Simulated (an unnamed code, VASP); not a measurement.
**Cross-check of TiSi between VASP and the unnamed code**

Aim: how closely do two programs agree when they are given the same cell, functional and k mesh? The cell is generated by rule, not measured, and may not be a known phase. The two relaxations start from unlike cells of this crystal (the structure described is the unnamed code's start), so only their ends are compared.

Main program and level: unnamed code; plane waves, with VASP 6.6.1 beside it; PBEsol.

The structure was built from a prototype and need not be the compound's stable phase.

## 1. Starting point

Symmetry: P2/m, No. 10, monoclinic system. The conventional cell has a = 4.354 Å, b = 3.079 Å, c = 4.354 Å, α = 90.00°, β = 90.00°, γ = 90.00°. Nearest to Ti lie 8 Si at 2.60 to 2.74 Å and 2 Ti at 2.68 to 2.87 Å. Si has 2 Si at 2.54 to 2.81 Å and 8 Ti at 2.60 to 2.74 Å nearest. Farther neighbours are not listed.

Coordinates:

```cif
data_structure
_symmetry_space_group_name_H-M 'P 1'
_symmetry_Int_Tables_number 1
_cell_length_a 3.0785
_cell_length_b 4.3537
_cell_length_c 4.3537
_cell_angle_alpha 90.000
_cell_angle_beta 90.000
_cell_angle_gamma 90.000
_cell_volume 58.35
loop_
_atom_site_label
_atom_site_type_symbol
_atom_site_fract_x
_atom_site_fract_y
_atom_site_fract_z
_atom_site_occupancy
Ti1 Ti 0.00000 0.94742 0.98593 1
Ti2 Ti 0.00000 0.55258 0.51407 1
Si3 Si 0.50000 0.07100 0.48100 1
Si4 Si 0.50000 0.42900 0.01900 1
```

## 2. The unnamed code: relaxation of cell and atoms, PBEsol

The unnamed code runs on its default PAW (the set named soft_2) files.

The relaxed volume is the usual yardstick between codes: in a stiff, nearly cubic crystal its relative difference is about their pressure difference at one cell divided by the bulk modulus.

File input.yaml:

```yaml
crystal:
  lattice:
    - [-3.0785452698, 0.0, 0.0]
    - [0.0, -3.0785452698, -3.0785452698]
    - [0.0, -3.0785452698, 3.0785452698]
  atoms:
    - { symbol: Ti, position: [0.0, -0.0525764656, -0.0140719504] }
    - { symbol: Ti, position: [0.0, 0.5525764656, 0.5140719504] }
    - { symbol: Si, position: [0.5, 0.0710012465, 0.4809967062] }
    - { symbol: Si, position: [0.5, 0.4289987535, 0.0190032938] }
kpoints:
  mp_grid: { grid: [12, 8, 8] }
hamiltonian:
  xc: pbesol
scf:
  occupations: { method: methfessel_paxton, width: 0.15 }
output:
  forces: true
  stress: true
  eigenvalues: true
relax:
  adjacent_minimum: "off"
  f_tol: 0.002
  max_steps: 120
  cell: { stress_tol: 0.03 }
```

Started as:

```console
> dft run input.yaml --threads 4 --pin off --max-ram 7168MiB --backend cpu --events-out ev --progress --plain --runs-dir out
```

Numbers of over 12 decimals in the logs are rounded to 6 here.

The program printed:

```text
Engine: dft, aarch64-unknown-linux-gnu
Pseudopotentials: kind: paw
Pseudopotential: Ti, paw, valence charge 12, recommended cutoff 420 eV (normal), Ti.paw
Pseudopotential: Si, paw, valence charge 4, recommended cutoff 420 eV (normal), Si.paw
Functional definition: PBEsol
  exchange = pbesol_x
  correlation = pbesol_c
Crystal: 4 atoms, lattice volume = 58.353 Å³
Basis set: ecut = 420 eV, 1139 PW (Γ), exchange–correlation on 48×60×60 points (8 copies of the dense FFT grid, shifted against one another)
Bands: 20, of which v1, the nominal top of the filled ones, is band 16 counted from 1 (15 counted from 0)
Symmetry: 4 space group operations
Space group: P2/m (ITA 10), of the structure as read, at distance tolerance 3.9e-5 Å
k-points: 238 of 768
Non-local potential: Ti, projectors of the file, l = 0: 3, l = 1: 2, l = 2: 3, l = 3: 1
Non-local potential: Si, projectors of the file, l = 0: 2, l = 1: 2, l = 2: 2
PAW form: soft (Blöchl's): semilocal exchange-correlation on the pseudo side does not see the compensation charge
PAW frozen core: Ti, regenerated for the run's functional, and the local potential with it (the file was generated under x = pbe(κ = 0.804, μ = 0.219515), c = pbe(β = 0.066725))
PAW frozen core: Si, regenerated for the run's functional, and the local potential with it (the file was generated under x = pbe(κ = 0.804, μ = 0.219515), c = pbe(β = 0.066725))
PAW one-centre angular grid: Ti, 590 points (default); XC on 64 Gauss nodes
PAW one-centre angular grid: Si, 110 points (default); XC on 64 Gauss nodes
Initial density: superposition of atomic densities (neutral atoms: chi_scale 0, normalization atom), corrected by the library's trained network
Initial wavefunctions: pseudopotential atomic-orbital guess
Functional: x = pbesol(κ = 0.804, μ = 0.123457), c = pbesol(β = 0.046)
SCF iter   1: F=—  HF=-6192.489060 eV  |F-HF|=—  |Δ(HF+E_count)|=         —  Δρ=7.21e-3  dr2=2.82e-2  ethr=1.77e-3  ⟨swp⟩=5.2  Hψ=22338  notcnv=0
preconditioner: auto → Kerker (q_TF=auto, 2.468 Å⁻¹)  [metal: Δε(μ)=0.002 eV  Ē_g=4.938 eV  σ=0.150 eV  W_gap=0.01  n_scr=10 (ndim 8)  ℏωp=19.4 eV  f_vac=0.000  D(μ)=3.96/eV (n_scr^D=38)]
SCF iter   2: F=—  HF=-6192.482979 eV  |F-HF|=—  |Δ(HF+E_count)|=   6.08e-3  S|Δr|=    0.00e0  Δρ=4.06e-3  dr2=1.09e-2  ethr=8.82e-5  ⟨swp⟩=1.0  Hψ=6664  notcnv=0
SCF iter   3: F=—  HF=-6192.479879 eV  |F-HF|=—  |Δ(HF+E_count)|=   3.10e-3  S|Δr|=    0.00e0  Δρ=5.41e-4  dr2=2.21e-4  ethr=3.42e-5  ⟨swp⟩=2.0  Hψ=6360  notcnv=0
SCF iter   4: F=—  HF=-6192.479818 eV  |F-HF|=—  |Δ(HF+E_count)|=   6.15e-5  S|Δr|=    0.00e0  Δρ=1.49e-4  dr2=1.32e-5  ethr=6.89e-7  ⟨swp⟩=2.0  Hψ=6350  notcnv=0
SCF iter   5: F=—  HF=-6192.479854 eV  |F-HF|=—  |Δ(HF+E_count)|=   3.58e-5  S|Δr|=    0.00e0  Δρ=2.78e-5  dr2=4.91e-7  ethr=4.14e-8  ⟨swp⟩=2.2  Hψ=6396  notcnv=0
SCF iter   6: F=-6192.479854 eV  HF=-6192.479854 eV  |F-HF|=2.42e-8  |Δ(HF+E_count)|=   1.21e-7  S|Δr|=    0.00e0  Δρ=8.32e-6  dr2=3.24e-8  ethr=3.13e-10  ⟨swp⟩=5.2  Hψ=19945  notcnv=0
SCF 1 converged in 6 iterations: F = -6192.479854 eV  dr2 = 3.24e-8
  greatest PAW one-centre occupation: 0.999 electrons in one spin orbital (limit 2), on the Ti atom at site 1 (counted from 0), in its partial waves of l = 0
relax step   1: F+E_penalty+E_count = -6192.47985367 eV  Δ(F+E_penalty+E_count) = +0.000e0 eV  max|allowed force component| = 2.146e-1 eV/Å  Δτ_max = 0.0000 Å  P = -1.841 GPa  Ω = 58.353 Å³  (6 SCF iters, dr2 threshold 1.00e-7 eV, accepted)
[...]
relax step  12: F+E_penalty+E_count = -6193.26880095 eV  Δ(F+E_penalty+E_count) = -1.283e-3 eV  max|allowed force component| = 5.697e-3 eV/Å  Δτ_max = 0.0042 Å  P = +0.100 GPa  Ω = 56.458 Å³  energy of the carried Pulay correction = -2.438e-5 eV  (4 SCF iters, dr2 threshold 4.00e-7 eV, accepted)
[...]
relax step  13: F+E_penalty+E_count = -6193.26887631 eV  Δ(F+E_penalty+E_count) = -7.536e-5 eV  max|allowed force component| = 1.211e-3 eV/Å  Δτ_max = 0.0020 Å  P = +0.001 GPa  Ω = 56.498 Å³  energy of the carried Pulay correction = -3.214e-5 eV  (4 SCF iters, dr2 threshold 1.35e-7 eV, accepted)
[...]
relax step  14: F+E_penalty+E_count = -6193.26891403 eV  Δ(F+E_penalty+E_count) = -3.772e-5 eV  max|allowed force component| = 1.204e-3 eV/Å  Δτ_max = 0.0000 Å  P = +0.003 GPa  Ω = 56.498 Å³  stress off target by 1.58e-2 GPa  SCF on the basis re-selected at this cell (its energy is not comparable with the rows above)  (5 SCF iters)
basis re-selected at this cell: Δ(F+E_penalty+E_count) = -3.772e-5 eV, ΔP = +0.001 GPa vs the last step (what re-selecting the basis moved, of the pressure what is left beyond the Pulay correction that the steps carried, after the strain that the cell walked since its last selection, with what the two solves' SCF thresholds leave and, on support functions, any second-order correction that the steps lacked; it is no m [...]
SCF converged after 5 iterations
Stability not checked: this state was not tested for a lower state beside it, because cold or Methfessel-Paxton smearing, or corrected tetrahedra, fill the levels in a way that the test cannot read (fill_not_monotonic; see scf.lower_state_search)
Free energy (F): -6193.268914 eV
Harris-Foulkes:  -6193.268914 eV  (|F-HF|=1.82e-12)
Internal energy: -6193.269492 eV  (E = F + TS)
E sigma→0 (E₀):  -6193.269059 eV
Entropy (-TS):   0.000578 eV (0.145 meV/atom)
Fermi energy:    13.984750 eV
Step filling:    the computed levels leave a gap of 0.0000 eV = 0.0 smearing widths at the electron count; against every level under it full and every level over it empty, smearing changes F+E_penalty+E_count by +0.543 meV and its σ→0 estimate by +0.399 meV
--- Per-component energies (eV) ---
  E_band       = -240.026879
  E_kinetic    = 636.651741
  E_local      = -1868.215991  (includes V_loc(G=0)·N_el)
  E_nonlocal   = 70.944370
  E_hartree    = 806.337851
  E_xc         = -308.295396
  E_vxc        = -344.020188  (∫ρ·V_xc dr)
  E_paw        = -3044.158438  (= ΣΔE_a)
  E_vpaw       = -348.062653  (= ΣTr[D̂ρ^β])
  E_aug_tail   = 0.000227  (compensation charges beyond the density's cutoff)
  E_ewald      = -2486.875745
  E_core_change = 0.341890  (= ΣΔE_core)
  E_smearing   = 0.000578  (= −TS)
  E_closure    = 0.000000  (closes the sum)
  Σ components = -6193.268914   (vs F -6193.268914, Δ=0.00e0)
--- Forces (eV/Å), atoms counted from 1 ---
  atom   1  Ti     0.00000000    -0.00120435    -0.00006912
  atom   2  Ti     0.00000000     0.00120435     0.00006912
  atom   3  Si     0.00000000     0.00002746     0.00028987
  atom   4  Si     0.00000000    -0.00002746    -0.00028987
  max |Σ_I F_I| component: 0.00e0 eV/Å
--- Stress (GPa, compression-positive) ---
       -0.012061       0.000000       0.000000
        0.000000       0.015643       0.001323
        0.000000       0.001323       0.004187
  P = ⅓ Tr σ = 0.0026 GPa (0.026 kbar)
--- Band table (eV; the first three rows and the last of 238) ---
  k-point 0: bands = [... 12 lower, 11.1412, 11.9247, 12.4203, 12.5270, 15.6351, 15.8764, 16.0114, 16.4505]
  k-point 1: bands = [... 12 lower, 11.1719, 11.9750, 12.3931, 12.7304, 15.5141, 15.8908, 15.9904, 16.4210]
  k-point 2: bands = [... 12 lower, 10.7889, 12.1372, 12.4717, 12.9481, 15.3196, 15.9036, 15.9606, 16.3507]
  k-point 237: bands = [... 12 lower, 10.9011, 11.0684, 12.4720, 12.8278, 14.1062, 14.1411, 14.3946, 15.0060]
--- Relaxed structure (12 steps of the walk, 12 accepted, 2 SCFs on fresh bases) ---
  F+E_penalty+E_count = -6193.26891403 eV   max|allowed force component| = 1.204e-3 eV/Å   (the final SCF, on the basis selected at the relaxed cell)
  cell:  # Å, volume = 56.4979 Å³
    - [-2.681898, 0.0, 0.0]
    - [0.0, -3.606257, -2.920776]
    - [0.0, -3.606295, 2.920813]
  atoms:
    - { symbol: Ti, position: [0.0, -0.039190, -0.039186] }
    - { symbol: Ti, position: [0.0, 0.539190, 0.539186] }
    - { symbol: Si, position: [0.500000, 0.043583, 0.456419] }
    - { symbol: Si, position: [0.500000, 0.456417, 0.043581] }
```

It took 50 s on 4 threads of Arm Neoverse V2, shared host.

Reading the cycles: dr2 is the Hartree energy of the density residual (eV), the measure of convergence; HF is the Harris–Foulkes estimate of the energy, which meets the free energy F at convergence.

## 3. VASP: relaxation of cell and atoms, PBEsol

Its own start cell and the same functional, mesh and smearing now go to VASP, with its own data sets.

Lines of VASP's logs that name or quote its potential files are left out.

File INCAR:

```
SYSTEM = TiSi
PREC = Accurate
ENCUT = 500
EDIFF = 1E-07
NELM = 120
ISMEAR = 1
SIGMA = 0.15
LREAL = .FALSE.
ALGO = Normal
GGA = PS
NBANDS = 22
LASPH = .TRUE.
LORBIT = 11
LWAVE = .FALSE.
LCHARG = .FALSE.
ISIF = 3
IBRION = 2
NSW = 80
EDIFFG = -0.005
GGA_COMPAT = .FALSE.
NELMIN = 4
KPAR = 2
```

File POSCAR:

```
TiSi
1.0
   -2.6812884604      0.0000000000      0.0000000000
    0.0000000000     -3.5811025206     -2.9468070370
    0.0000000000     -3.6148304654      2.9076051582
Ti Si
2 2
Direct
    0.0000000000      0.9601517768      0.9602566229
    0.0000000000      0.5398482232      0.5397433771
    0.5000001624      0.0442237762      0.4558317625
    0.5000001624      0.4557763862      0.0441683999
```

File KPOINTS:

```
Automatic mesh
0
Gamma
12 8 8
0 0 0
```

PAW data sets: Ti_sv and Si (PBE family, release 64).

Started as:

```console
> mpirun -np 2 vasp_std
```

The program printed:

```text
[banner, memory and clock lines left out]
running    2 mpi-ranks, on    1 nodes
 distrk:  each k-point on    1 cores,    2 groups
 distr:  one band on    1 cores,    1 groups

 POSCAR found type information on POSCAR TiSi
 POSCAR found :  2 types and       4 ions
|                                                                             |
|               ----> ADVICE to this user running VASP <----                  |
|                                                                             |
|     You enforced a specific xc type in the INCAR file but a different       |
|     [... a line on the potential file left out ...]
|     I HOPE YOU KNOW WHAT YOU ARE DOING!                                     |
|                                                                             |

 LDA part: xc-table for (Slater+PW92), standard interpolation
 POSCAR, INCAR and KPOINTS ok, starting setup
 FFT: planning ... GRIDC
 FFT: planning ... GRID_SOFT
 FFT: planning ... GRID
 WAVECAR not read
 entering main loop
       N       E                     dE             d eps       ncg     rms          rms(c)
DAV:   1     0.308794850973E+03    0.30879E+03   -0.14493E+04 10472   0.158E+03
DAV:   2     0.923345352437E+00   -0.30787E+03   -0.29870E+03 10592   0.463E+02
DAV:   3    -0.320618845854E+02   -0.32985E+02   -0.31834E+02 19240   0.123E+02
DAV:   4    -0.338768868451E+02   -0.18150E+01   -0.17894E+01 13690   0.279E+01
DAV:   5    -0.339750763395E+02   -0.98189E-01   -0.98133E-01 16342   0.560E+00    0.171E+01
DAV:   6    -0.309625769880E+02    0.30125E+01   -0.25991E+01 14064   0.428E+01    0.553E+00
DAV:   7    -0.306752220749E+02    0.28735E+00   -0.30696E+00 13918   0.143E+01    0.405E+00
DAV:   8    -0.306546252722E+02    0.20597E-01   -0.25437E-01 13678   0.386E+00    0.619E-01
DAV:   9    -0.306555458120E+02   -0.92054E-03   -0.29467E-02 15438   0.124E+00    0.511E-01
DAV:  10    -0.306567764328E+02   -0.12306E-02   -0.26899E-03 13446   0.471E-01    0.149E-01
DAV:  11    -0.306569143447E+02   -0.13791E-03   -0.64061E-04 14664   0.160E-01    0.626E-02
DAV:  12    -0.306569259668E+02   -0.11622E-04   -0.47113E-05 14254   0.605E-02    0.145E-02
DAV:  13    -0.306569253741E+02    0.59261E-06   -0.72792E-06 15468   0.226E-02    0.715E-03
DAV:  14    -0.306569255391E+02   -0.16496E-06   -0.91692E-07 13708   0.775E-03    0.226E-03
DAV:  15    -0.306569256596E+02   -0.12049E-06   -0.71351E-08  8130   0.283E-03    0.367E-04
DAV:  16    -0.306569257025E+02   -0.42934E-07   -0.19233E-08  7702   0.161E-03
   1 F= -.30656926E+02 E0= -.30657113E+02  d E =-.306569E+02
[... from here on, the cycles between the ionic steps are left out ...]
   2 F= -.30656997E+02 E0= -.30657185E+02  d E =-.714694E-04
   3 F= -.30656998E+02 E0= -.30657186E+02  d E =-.722491E-04
   4 F= -.30657036E+02 E0= -.30657219E+02  d E =-.378619E-04
   5 F= -.30657037E+02 E0= -.30657220E+02  d E =-.394463E-04
   6 F= -.30657066E+02 E0= -.30657249E+02  d E =-.282037E-04
   7 F= -.30657087E+02 E0= -.30657272E+02  d E =-.493202E-04
   8 F= -.30657082E+02 E0= -.30657269E+02  d E =-.447074E-04
   9 F= -.30657092E+02 E0= -.30657278E+02  d E =-.546713E-04
 curvature:  -1.47 expect dE=-0.171E-04 dE for cont linesearch -0.923E-09
 trial: gam= 0.45695 g(F)=  0.909E-05 g(S)=  0.251E-05 ort =-0.176E-06 (trialstep = 0.157E+01)
 search vector abs. value=  0.218E-04
 bond charge predicted
       N       E                     dE             d eps       ncg     rms          rms(c)
DAV:   1    -0.306569964690E+02    0.95532E-04   -0.88519E-03 12768   0.197E+00    0.401E-02
DAV:   2    -0.306571068656E+02   -0.11040E-03   -0.13903E-03 10562   0.312E-01    0.200E-02
DAV:   3    -0.306571001017E+02    0.67640E-05   -0.37377E-05 14512   0.606E-02    0.917E-03
DAV:   4    -0.306570990002E+02    0.11015E-05   -0.55935E-06 16326   0.208E-02    0.255E-03
DAV:   5    -0.306570988574E+02    0.14282E-06   -0.12172E-06 13906   0.102E-02    0.174E-03
DAV:   6    -0.306570988154E+02    0.41960E-07   -0.95954E-08  7894   0.296E-03
  10 F= -.30657099E+02 E0= -.30657273E+02  d E =-.674620E-05
 trial-energy change:   -0.000007  1 .order   -0.000007   -0.000018    0.000004
 step:   1.2923(harm=  1.2923)  dis= 0.00086  next Energy=   -30.657100 (dE=-0.745E-05)
 reached required accuracy - stopping structural energy minimisation
```

OUTCAR, selected parts (step 3):

```text
ion  position               nearest neighbor table
   1  0.000  0.960  0.960-   4 2.66   4 2.66   3 2.66   3 2.66   4 2.76   4 2.76   3 2.76   3 2.76

  LATTYP: Found a simple monoclinic cell.
 ALAT       =     4.6376682693
 B/A-ratio  =     0.5781544312
 C/A-ratio  =     1.0003068177
 COS(beta)  =    -0.2034401786

 Subroutine GETGRP returns: Found  4 space group operations
 (whereof  2 operations were pure point group operations)

The static configuration has the point symmetry C_1h.
 The point group associated with its full space group is C_2h.

 Found    238 irreducible k-points:

   k-points           NKPTS =    238   k-points in BZ     NKDIM =    238   number of bands    NBANDS=     22

   dimension x,y,z NGX =    20 NGY =   36 NGZ =   36
   dimension x,y,z NGXF=    40 NGYF=   72 NGZF=   72

   ENCUT  =  500.0 eV  36.75 Ry    6.06 a.u.   4.89  8.46  8.46*2*pi/ulx,y,z

   NELECT =      32.0000    total number of electrons

 k-points in reciprocal lattice and weights: Automatic mesh
   0.00000000  0.00000000  0.00000000       0.001
   0.08333333  0.00000000  0.00000000       0.003
   0.16666667  0.00000000  0.00000000       0.003
   0.25000000  0.00000000  0.00000000       0.003
   0.33333333  0.00000000  0.00000000       0.003
   0.41666667  0.00000000  0.00000000       0.003
   0.50000000  0.00000000  0.00000000       0.001
   0.00000000  0.12500000  0.00000000       0.003
   0.08333333  0.12500000  0.00000000       0.005
[...]
0.41666667  0.50000000  0.50000000       0.003
   0.50000000  0.50000000  0.50000000       0.001

 average (electrostatic) potential at core
       1 -69.8090       2 -69.8090       3 -78.6639       4 -78.6639

 E-fermi :  10.6176

 k-point     1 :       0.0000    0.0000    0.0000
  band No.  band energies     occupation
    ...
     12       7.2587      2.00000
     13       7.7741      2.00000
     14       8.5599      2.00000
     15       9.0562      2.00000
     16       9.1597      2.00000
     17      12.2599     -0.00000
     18      12.5045     -0.00000
     19      12.6381     -0.00000
     20      13.0744     -0.00000
     21      13.4627     -0.00000
    ...

 k-point     2 :       0.0833    0.0000    0.0000
  band No.  band energies     occupation
    ...
     12       7.2308      2.00000
     13       7.8488      2.00000
     14       8.6302      2.00000
     15       9.1087      2.00000
     16       9.3642      2.00000
     17      12.1335     -0.00000
     18      12.5269     -0.00000
     19      12.6842     -0.00000
     20      12.8495     -0.00000
     21      12.9978     -0.00000
    ...

 k-point     3 :       0.1667    0.0000    0.0000
  band No.  band energies     occupation
    ...
     12       7.1438      2.00000
     13       8.0029      2.00000
     14       8.7563      2.00000
     15       9.1404      2.00000
     16       9.9994      2.00000
     17      12.0123     -0.00000
     18      12.1615     -0.00000
     19      12.2809     -0.00000
     20      12.4642     -0.00000
     21      12.9925     -0.00000
    ...

  Total       -0.0024313     -0.0018763     -0.0047140      0.0000000      0.0000181      0.0000000
  in kB       -0.0689222     -0.0531877     -0.1336308      0.0000000      0.0005135      0.0000000
  external PRESSURE =      -0.0852469 kB  Pullay stress =       0.0000000 kB

  energy-cutoff  :      500.00
  volume of cell :       56.52
      direct lattice vectors                 reciprocal lattice vectors
    -2.681836834  0.000000000  0.000000000    -0.372878763  0.000000000  0.000000000
     0.000000000 -3.590618740 -2.941502629     0.000000000 -0.137655993 -0.171929070
     0.000000000 -3.623351121  2.901056784     0.000000000 -0.139575160  0.170375909

 POSITION                                       TOTAL-FORCE (eV/Angst)
 -----------------------------------------------------------------------------------
      0.00000     -6.93134     -0.03891         0.000000      0.001869      0.000168
      0.00000     -3.88961     -0.02176         0.000000     -0.001869     -0.000168
     -1.34092     -1.81019      1.19564         0.000000     -0.000202      0.002020
     -1.34092     -1.79679     -1.21586         0.000000      0.000202     -0.002020
 -----------------------------------------------------------------------------------
    total drift:                               -0.000000     -0.000102     -0.000001

  FREE ENERGIE OF THE ION-ELECTRON SYSTEM (eV)
  ---------------------------------------------------
  free  energy   TOTEN  =       -30.6570988154 eV

  energy  without entropy=      -30.6576206645  energy(sigma->0) =      -30.65727277

 reached required accuracy - stopping structural energy minimisation

 total charge
# of ion       s       p       d       tot
------------------------------------------
    1        2.204   6.133   2.075  10.412
    2        2.204   6.133   2.075  10.412
    3        0.748   0.916   0.000   1.665
    4        0.748   0.916   0.000   1.665
--------------------------------------------------
tot          5.904  14.099   4.150  24.153

[... 3 further parts left out ...]
```

## 4. Comparison

Known differences besides the potentials themselves: the cutoff is 420 eV in the unnamed code and 500 eV in VASP; the unnamed code makes its cores anew for this functional, VASP keeps those of its PBE data sets; the unnamed code adds a Pulay correction to the stress that steers its cell, VASP none. Total energies have different zeros and are not compared.

Compared:

```csv
quantity,unnamed code,VASP,difference
volume (Å³),56.50,56.52,-0.04 %
"edge a after relaxation, in the typed setting (Å)",2.682,2.682,+0.00 %
"edge b after relaxation, in the typed setting (Å)",4.641,4.642,-0.02 %
```

## 5. What came out

| Property | Result |
| --- | --- |
| difference in volume (relaxation of cell and atoms, PBEsol) | -0.037 % |

The difference in volume is -0.037 % (relaxation of cell and atoms, PBEsol), within the 1.2 % picked in this series as the mark of a large difference, as far as the stopping tolerances let one tell. 1 further pair of this series is not shown here. Such differences can come from data sets, numerical settings and the points named under the comparisons, not from the functional's error against experiment.

[Lines on the potential files, build, host, timing and source positions are cut from VASP's logs without a mark.]

[Logs are printed without paths, hosts, clocks, repeated set-up lines and the standing remarks that a program may print on its own settings, such as how far it seeks lower states.]

[Hosts, paths, dates, database ids (printed as entryN), source tags and the programs' standing remarks are cut or masked in the printed files.]

[VASP runs that did not converge can be left out without a line of their own.]
